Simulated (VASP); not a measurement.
Input of a VASP 6.6.1 run:

The input INCAR:

```
SYSTEM = SiCF2
ALGO     = Fast           ! electronic algorithm
DIPOL    = 0.5 0.5 0.380
EDIFF    = 1E-6           ! SCF threshold, eV
ENCUT    = 520            ! plane-wave cutoff, eV
GGA      = PE             ! functional
IDIPOL   = 3            
ISIF     = 2              ! what is computed and relaxed
ISMEAR   = 0              ! smearing method
IVDW     = 12             ! dispersion correction
LASPH    = .TRUE.         ! aspherical terms in the spheres
LCHARG   = .TRUE.         ! write CHGCAR
LDIPOL   = .TRUE.       
LELF     = .TRUE.         ! ELF
LREAL    = .FALSE.        ! projectors in reciprocal space
LVACPOTAV= .TRUE.       
LVHAR    = .TRUE.       
LWAVE    = .FALSE.        ! write WAVECAR
NBANDS   = 32             ! bands
NELM     = 80             ! most SCF steps
PREC     = Accurate       ! precision mode
SIGMA    = 0.05           ! smearing width, eV
```

The input KPOINTS:

```
k-points
0
G
  9 9 1
  0 0 0
```

The input POSCAR:

```
SiCF2
1.0
    3.1533814347      0.0000000000      0.0000000000
   -1.5766907174      2.7309084303      0.0000000000
    0.0000000000      0.0000000000     24.7119003264
C Si F
2 2 4
Direct
    0.3333333333      0.6666666667      0.2699915128
    0.0000000000      1.3333333333      0.5158629384
    0.6666666667      0.3333333333      0.2469162972
    0.3333333333      1.0000000000      0.4927877228
    0.3333333333      0.6666666667      0.3280180826
    0.6666666667      0.3333333333      0.1820985007
    0.0000000000      1.3333333333      0.5738895083
    0.3333333333      1.0000000000      0.4279699264
```

Potentials or basis: VASP PAW PBE potentials, release 64 (C, Si, F).

Launch:

```sh
$ cat potpaw_PBE.64/C/POTCAR potpaw_PBE.64/Si/POTCAR potpaw_PBE.64/F/POTCAR > POTCAR
$ mpirun -np 1 vasp_std > vasp.out
```

**Question.** What does it give for the band gap on the k mesh?

**Answer.** 1.77 eV, direct.

**Question.** Predict the largest force.

**Answer.** 0.284 eV/Å.

**Question.** Predict the dispersion energy per atom.

**Answer.** -0.101 eV.

**Question.** Estimate the ionisation potential of the upper face.

**Answer.** 7.45 eV.

Forces in eV/Å, atoms in the order of the input:
```
C    0.004 -0.007 -0.267
C    0.000  0.000 -0.272
Si  -0.001  0.001  0.221
Si  -0.001  0.002  0.192
F    0.012 -0.022  0.207
F    0.000 -0.001 -0.224
F    0.000  0.000  0.284
F   -0.015  0.027 -0.141
```

The PBE+D3(BJ) single point behind this (8 atoms in its input) took 4.8 min of wall time on one MPI rank of Intel Xeon Platinum 8559C (Emerald Rapids). The host was shared with other jobs, which can slow a run.
